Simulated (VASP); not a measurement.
Computed with PBE GGA, VASP's PBE PAW potentials (set 64) (plane waves; VASP).

Input for VASP

INCAR:
```
! general
SYSTEM      = CdTe
PREC        = Normal
ENCUT       = 300   ! plane-wave cut-off (eV)
LREAL       = Auto
ISYM        = 0

! electronic loop
EDIFF       = 1E-5
NELM        = 100   ! most electronic steps
NELMIN      = 4
ALGO        = Fast   ! Davidson, then RMM-DIIS

! smearing
ISMEAR      = -1
SIGMA       = 0.1034

! functional
GGA         = PE

! ions
IBRION      = 0   ! molecular dynamics
NSW         = 50   ! most ionic steps
ISIF        = 2   ! forces and stress, cell fixed
POTIM       = 1.5   ! step
TEBEG       = 1200
TEEND       = 1200
MDALGO      = 2
SMASS       = -3
RANDOM_SEED = 335326 0 0

! output
LWAVE       = .FALSE.
LCHARG      = .FALSE.
```

### KPOINTS
```
kpoints
0
gamma
 1 1 1
```

File POSCAR:
```
CdTe
1.0
  0.0000000000   6.4800000000   6.4800000000
  6.4800000000   0.0000000000   6.4800000000
  6.4800000000   6.4800000000   0.0000000000
Cd Te
8 8
direct
  0.0000000000   0.0000000000   0.0000000000
  0.0000000000   0.0000000000   0.5000000000
  0.0000000000   0.5000000000   0.0000000000
  0.0000000000   0.5000000000   0.5000000000
  0.5000000000   0.0000000000   0.0000000000
  0.5000000000   0.0000000000   0.5000000000
  0.5000000000   0.5000000000   0.0000000000
  0.5000000000   0.5000000000   0.5000000000
  0.1250000000   0.1250000000   0.1250000000
  0.1250000000   0.1250000000   0.6250000000
  0.1250000000   0.6250000000   0.1250000000
  0.1250000000   0.6250000000   0.6250000000
  0.6250000000   0.1250000000   0.1250000000
  0.6250000000   0.1250000000   0.6250000000
  0.6250000000   0.6250000000   0.1250000000
  0.6250000000   0.6250000000   0.6250000000
```

POTCAR, in this order: Cd Te (PBE.64 set). Program: vasp_gam.

Output

File OUTCAR:
```
 ion  position               nearest neighbor table
   1  0.000  0.000  0.000-   9 2.81  10 2.81  11 2.81  13 2.81
   2  0.000  0.000  0.500-   9 2.81  10 2.81  12 2.81  14 2.81
   3  0.000  0.500  0.000-   9 2.81  11 2.81  12 2.81  15 2.81
   4  0.000  0.500  0.500-  10 2.81  11 2.81  12 2.81  16 2.81
   5  0.500  0.000  0.000-   9 2.81  13 2.81  14 2.81  15 2.81
   6  0.500  0.000  0.500-  10 2.81  13 2.81  14 2.81  16 2.81
   7  0.500  0.500  0.000-  11 2.81  13 2.81  15 2.81  16 2.81
   8  0.500  0.500  0.500-  12 2.81  14 2.81  15 2.81  16 2.81
   9  0.125  0.125  0.125-   1 2.81   2 2.81   3 2.81   5 2.81
  10  0.125  0.125  0.625-   1 2.81   2 2.81   4 2.81   6 2.81
  11  0.125  0.625  0.125-   1 2.81   3 2.81   4 2.81   7 2.81
  12  0.125  0.625  0.625-   2 2.81   3 2.81   4 2.81   8 2.81
  13  0.625  0.125  0.125-   1 2.81   5 2.81   6 2.81   7 2.81
  14  0.625  0.125  0.625-   2 2.81   5 2.81   6 2.81   8 2.81
  15  0.625  0.625  0.125-   3 2.81   5 2.81   7 2.81   8 2.81
  16  0.625  0.625  0.625-   4 2.81   6 2.81   7 2.81   8 2.81
 Subroutine IBZKPT returns following result:
 Found      1 irreducible k-points:

 Following reciprocal coordinates:
            Coordinates               Weight
  0.000000  0.000000  0.000000      1.000000
   k-points           NKPTS =      1   k-points in BZ     NKDIM =      1   number of bands    NBANDS=     86
   number of dos      NEDOS =    301   number of ions     NIONS =     16
...
```

**OSZICAR**
```
...
       N       E                     dE             d eps       ncg     rms          rms(c)
DAV:   1    -0.262521165407E+02   -0.77777E-02   -0.42925E-05   104   0.261E-01    0.177E-02
RMM:   2    -0.262521166041E+02   -0.63348E-07   -0.10148E-04   161   0.273E-02    0.935E-03
RMM:   3    -0.262521170769E+02   -0.47288E-06   -0.10036E-05    99   0.881E-03    0.327E-03
RMM:   4    -0.262521172330E+02   -0.15602E-06   -0.13259E-06    45   0.287E-03
     36 T=   289. E= -.25691088E+02 F= -.26252117E+02 E0= -.26172096E+02  EK= 0.56103E+00 SP= 0.00E+00 SK= 0.00E+00
       N       E                     dE             d eps       ncg     rms          rms(c)
DAV:   1    -0.262669645750E+02   -0.14847E-01   -0.37703E-05   104   0.268E-01    0.126E-02
RMM:   2    -0.262669645000E+02    0.74955E-07   -0.30617E-05   116   0.175E-02    0.692E-03
RMM:   3    -0.262669646801E+02   -0.18008E-06   -0.33895E-06    87   0.542E-03    0.352E-03
RMM:   4    -0.262669645801E+02    0.99993E-07   -0.20571E-07    25   0.193E-03
     37 T=   297. E= -.25691178E+02 F= -.26266965E+02 E0= -.26186841E+02  EK= 0.57579E+00 SP= 0.00E+00 SK= 0.00E+00
       N       E                     dE             d eps       ncg     rms          rms(c)
DAV:   1    -0.262880694342E+02   -0.21105E-01   -0.42047E-05   104   0.278E-01    0.635E-03
RMM:   2    -0.262880712414E+02   -0.18072E-05   -0.20745E-05    93   0.164E-02    0.563E-03
RMM:   3    -0.262880712456E+02   -0.42346E-08   -0.17865E-06    82   0.510E-03    0.422E-03
RMM:   4    -0.262880712373E+02    0.82855E-08   -0.10335E-07    14   0.184E-03
     38 T=   308. E= -.25691243E+02 F= -.26288071E+02 E0= -.26207889E+02  EK= 0.59683E+00 SP= 0.00E+00 SK= 0.00E+00
       N       E                     dE             d eps       ncg     rms          rms(c)
DAV:   1    -0.263147334068E+02   -0.26662E-01   -0.45263E-05   104   0.287E-01    0.416E-03
RMM:   2    -0.263147356454E+02   -0.22386E-05   -0.25041E-05   103   0.167E-02    0.422E-03
RMM:   3    -0.263147356154E+02    0.29944E-07   -0.16712E-06    88   0.469E-03    0.281E-03
RMM:   4    -0.263147355438E+02    0.71605E-07   -0.79277E-17     7   0.149E-03
     39 T=   322. E= -.25691252E+02 F= -.26314736E+02 E0= -.26234522E+02  EK= 0.62348E+00 SP= 0.00E+00 SK= 0.00E+00
       N       E                     dE             d eps       ncg     rms          rms(c)
DAV:   1    -0.263464149124E+02   -0.31679E-01   -0.53161E-05   104   0.300E-01    0.686E-03
RMM:   2    -0.263464189061E+02   -0.39937E-05   -0.44167E-05   128   0.200E-02    0.626E-03
RMM:   3    -0.263464187485E+02    0.15763E-06   -0.27479E-06    89   0.598E-03    0.368E-03
RMM:   4    -0.263464185296E+02    0.21886E-06   -0.41284E-08    12   0.181E-03
     40 T=   338. E= -.25691309E+02 F= -.26346419E+02 E0= -.26266224E+02  EK= 0.65511E+00 SP= 0.00E+00 SK= 0.00E+00
       N       E                     dE             d eps       ncg     rms          rms(c)
DAV:   1    -0.263821890896E+02   -0.35770E-01   -0.62830E-05   128   0.308E-01    0.798E-03
RMM:   2    -0.263821964654E+02   -0.73759E-05   -0.78283E-05   157   0.251E-02    0.687E-03
RMM:   3    -0.263821961282E+02    0.33728E-06   -0.44362E-06    89   0.705E-03    0.519E-03
RMM:   4    -0.263821961131E+02    0.15032E-07   -0.36988E-07    27   0.229E-03
     41 T=   356. E= -.25691331E+02 F= -.26382196E+02 E0= -.26302035E+02  EK= 0.69086E+00 SP= 0.00E+00 SK= 0.00E+00
       N       E                     dE             d eps       ncg     rms          rms(c)
DAV:   1    -0.264213257582E+02   -0.39130E-01   -0.61614E-05   104   0.319E-01    0.172E-02
RMM:   2    -0.264213212587E+02    0.44996E-05   -0.78493E-05   146   0.234E-02    0.101E-02
RMM:   3    -0.264213212336E+02    0.25024E-07   -0.11309E-05   103   0.913E-03    0.410E-03
RMM:   4    -0.264213214432E+02   -0.20951E-06   -0.21050E-06    63   0.350E-03
     42 T=   376. E= -.25691388E+02 F= -.26421321E+02 E0= -.26341232E+02  EK= 0.72993E+00 SP= 0.00E+00 SK= 0.00E+00
       N       E                     dE             d eps       ncg     rms          rms(c)
DAV:   1    -0.264629788366E+02   -0.41658E-01   -0.67541E-05   104   0.335E-01    0.186E-02
RMM:   2    -0.264629714287E+02    0.74079E-05   -0.34936E-05   117   0.203E-02    0.110E-02
RMM:   3    -0.264629694542E+02    0.19745E-05   -0.11453E-05   106   0.833E-03    0.457E-03
RMM:   4    -0.264629695949E+02   -0.14074E-06   -0.18530E-06    69   0.351E-03
     43 T=   398. E= -.25691426E+02 F= -.26462970E+02 E0= -.26382972E+02  EK= 0.77154E+00 SP= 0.00E+00 SK= 0.00E+00
       N       E                     dE             d eps       ncg     rms          rms(c)
DAV:   1    -0.265063321220E+02   -0.43363E-01   -0.72487E-05   104   0.340E-01    0.940E-03
RMM:   2    -0.265063335140E+02   -0.13920E-05   -0.28777E-05   107   0.197E-02    0.759E-03
RMM:   3    -0.265063331790E+02    0.33499E-06   -0.28045E-06    89   0.621E-03    0.531E-03
RMM:   4    -0.265063328643E+02    0.31467E-06   -0.48048E-07    34   0.258E-03
     44 T=   420. E= -.25691505E+02 F= -.26506333E+02 E0= -.26426446E+02  EK= 0.81483E+00 SP= 0.00E+00 SK= 0.00E+00
       N       E                     dE             d eps       ncg     rms          rms(c)
DAV:   1    -0.265506910129E+02   -0.44358E-01   -0.79564E-05   104   0.351E-01    0.731E-03
RMM:   2    -0.265506946023E+02   -0.35893E-05   -0.38473E-05   128   0.213E-02    0.599E-03
RMM:   3    -0.265506947194E+02   -0.11713E-06   -0.42194E-06    89   0.706E-03    0.452E-03
RMM:   4    -0.265506947129E+02    0.65265E-08   -0.43272E-07    33   0.246E-03
     45 T=   443. E= -.25691507E+02 F= -.26550695E+02 E0= -.26470943E+02  EK= 0.85919E+00 SP= 0.00E+00 SK= 0.00E+00
       N       E                     dE             d eps       ncg     rms          rms(c)
DAV:   1    -0.265956717115E+02   -0.44977E-01   -0.87082E-05   104   0.361E-01    0.711E-03
RMM:   2    -0.265956745258E+02   -0.28143E-05   -0.43023E-05   137   0.221E-02    0.813E-03
RMM:   3    -0.265956745090E+02    0.16813E-07   -0.34477E-06    89   0.666E-03    0.449E-03
RMM:   4    -0.265956744161E+02    0.92883E-07   -0.97567E-08    12   0.193E-03
     46 T=   466. E= -.25691555E+02 F= -.26595674E+02 E0= -.26516061E+02  EK= 0.90412E+00 SP= 0.00E+00 SK= 0.00E+00
       N       E                     dE             d eps       ncg     rms          rms(c)
DAV:   1    -0.266405643130E+02   -0.44890E-01   -0.90528E-05   104   0.367E-01    0.130E-02
RMM:   2    -0.266405659246E+02   -0.16116E-05   -0.27140E-05   109   0.181E-02    0.535E-03
RMM:   3    -0.266405660156E+02   -0.90915E-07   -0.21199E-06    87   0.530E-03    0.235E-03
RMM:   4    -0.266405660703E+02   -0.54701E-07   -0.13900E-07    20   0.219E-03
     47 T=   489. E= -.25691561E+02 F= -.26640566E+02 E0= -.26561110E+02  EK= 0.94900E+00 SP= 0.00E+00 SK= 0.00E+00
       N       E                     dE             d eps       ncg     rms          rms(c)
DAV:   1    -0.266848863193E+02   -0.44320E-01   -0.10073E-04   104   0.378E-01    0.637E-03
RMM:   2    -0.266848893793E+02   -0.30600E-05   -0.33666E-05   113   0.222E-02    0.914E-03
RMM:   3    -0.266848891436E+02    0.23573E-06   -0.22289E-06    85   0.645E-03    0.537E-03
RMM:   4    -0.266848890891E+02    0.54477E-07   -0.16756E-08     8   0.196E-03
     48 T=   512. E= -.25691554E+02 F= -.26684889E+02 E0= -.26605601E+02  EK= 0.99333E+00 SP= 0.00E+00 SK= 0.00E+00
       N       E                     dE             d eps       ncg     rms          rms(c)
DAV:   1    -0.267280940557E+02   -0.43205E-01   -0.10421E-04   104   0.381E-01    0.437E-03
RMM:   2    -0.267280964312E+02   -0.23755E-05   -0.28768E-05    98   0.188E-02    0.448E-03
RMM:   3    -0.267280966014E+02   -0.17016E-06   -0.18785E-06    89   0.522E-03    0.302E-03
RMM:   4    -0.267280965724E+02    0.29013E-07   -0.61347E-09     8   0.171E-03
     49 T=   535. E= -.25691542E+02 F= -.26728097E+02 E0= -.26648968E+02  EK= 0.10366E+01 SP= 0.00E+00 SK= 0.00E+00
       N       E                     dE             d eps       ncg     rms          rms(c)
DAV:   1    -0.267696650284E+02   -0.41568E-01   -0.11585E-04   104   0.391E-01    0.132E-02
RMM:   2    -0.267696702739E+02   -0.52455E-05   -0.58533E-05   150   0.278E-02    0.107E-02
RMM:   3    -0.267696697545E+02    0.51948E-06   -0.35674E-06    89   0.806E-03    0.399E-03
RMM:   4    -0.267696694835E+02    0.27093E-06   -0.66260E-08    13   0.208E-03
     50 T=   556. E= -.25691518E+02 F= -.26769669E+02 E0= -.26690726E+02  EK= 0.10782E+01 SP= 0.00E+00 SK= 0.00E+00
```

**OUTCAR**
```
------------------------ aborting loop because EDIFF is reached ----------------------------------------
  FORCE on cell =-STRESS in cart. coord.  units (eV):
  Direction    XX          YY          ZZ          XY          YZ          ZX
  --------------------------------------------------------------------------------------
  Total       26.1053289     24.6082175     25.8406525     -3.5006663      1.3298623      3.4539507
  in kB       76.8572317     72.4495555     76.0779926    -10.3063831      3.9152749     10.1688468
  external PRESSURE =      75.1282599 kB  Pullay stress =       0.0000000 kB
  kinetic pressure (ideal gas correction) =      2.08 kB
  total pressure  =     77.21 kB
  Total+kin.    79.013      73.705      78.898     -10.504       2.938      10.827
  volume of cell :      544.20
      direct lattice vectors                 reciprocal lattice vectors
     0.000000000  6.480000000  6.480000000    -0.077160494  0.077160494  0.077160494
     6.480000000  0.000000000  6.480000000     0.077160494 -0.077160494  0.077160494
     6.480000000  6.480000000  0.000000000     0.077160494  0.077160494 -0.077160494
 POSITION                                       TOTAL-FORCE (eV/Angst)
 -----------------------------------------------------------------------------------
      6.42220      0.07989      6.46590         0.800769      0.033849     -0.660485
      3.19481      3.19421      0.00505        -0.509849      0.784647      0.126452
      3.25847      6.63158      9.49578         0.679401     -0.641796      0.686737
      6.45532      3.28127      3.20888        -0.081559     -0.391356      0.123700
      0.10343      3.25051      3.16875        -0.455044     -0.111813      0.461133
      3.42149      6.29887      3.28662        -0.513961      0.356309      0.558529
      3.21727      3.29130      6.45585        -0.131737     -0.229703      0.807166
      6.56174      6.73518      6.45359        -0.093482     -1.196502     -0.291950
      1.53304      1.59131      1.63861         0.220292      0.507691     -0.954511
      4.97594      4.98838      1.50161        -0.598621     -1.207441      0.469955
      4.66770      1.53624      5.05330         0.235889      0.331670     -1.112047
      8.16763      4.92580      4.60692        -0.224753      0.016341      0.644236
      1.56368      4.70043      4.89632         0.313561      1.050867     -0.176685
      4.86799      8.23220      4.99846         0.000658     -0.453904     -0.665053
      4.79007      4.66363      8.25543        -0.031952      0.748063     -0.648837
      8.10715      7.92238      8.22849         0.334609      0.425596      0.683008
 -----------------------------------------------------------------------------------
    total drift:                               -0.055781      0.022516      0.051350
  FREE ENERGIE OF THE ION-ELECTRON SYSTEM (eV)
  ---------------------------------------------------
  free  energy   TOTEN  =       -26.7696694835 eV

  energy  without entropy=      -26.6117833978  energy(sigma->0) =      -26.69072644
  ENERGY OF THE ELECTRON-ION-THERMOSTAT SYSTEM (eV)
  ---------------------------------------------------
% ion-electron   TOTEN  =       -26.769669  see above
  kinetic energy EKIN   =         1.078152
  kin. lattice  EKIN_LAT=         0.000000  (temperature  556.06 K)
  nose potential ES     =         0.000000
  nose kinetic   EPS    =         0.000000
  ---------------------------------------------------
  total energy   ETOTAL =       -25.691518 eV
```
(Selected blocks of OUTCAR.)

CONTCAR:
```
CdTe
   1.00000000000000
     0.0000000000000000    6.4800000000000004    6.4800000000000004
     6.4800000000000004    0.0000000000000000    6.4800000000000004
     6.4800000000000004    6.4800000000000004    0.0000000000000000
  Cd              Te
     8     8
Direct
     0.0095361687137207   -0.0117123373653776    0.0027928744897885
     0.0003435406086437    0.0004359653178193    0.4925897249984871
    -0.0070301114718370    0.4724276389137287    0.0304225635136001
     0.0026871589881327    0.4925103089913185    0.5036816792774229
     0.4873330170573927    0.0016719612833084    0.0142893766727110
     0.4756178277824010    0.0315769762357827    0.4964307064497942
     0.5038488705696256    0.4924235851914338    0.0040680189755581
     0.5113447737621079    0.4845800490614210    0.5280344572734458
     0.1309321673196679    0.1219399337789206    0.1146404579831057
     0.1168248648782684    0.1149055247742997    0.6529861421662331
     0.1482902048092887    0.6315406306079440    0.0887838226925402
     0.1053312781206360    0.6056135864094265    0.6548237318726355
     0.6198358148382576    0.1357698876584375    0.1055395045004745
     0.6452673028739033    0.1260997209027664    0.6251333641405231
     0.6272370080581952    0.6467496905977363    0.0924588095982598
     0.6206575930731689    0.6491713603083028    0.6019321909571291
```

At this cut-off the stress carries a Pulay error, which pulls relaxed volumes low.

The cell is a supercell, built from CdTe (zinc blende). Its lattice is the typed one, not relaxed at this level.
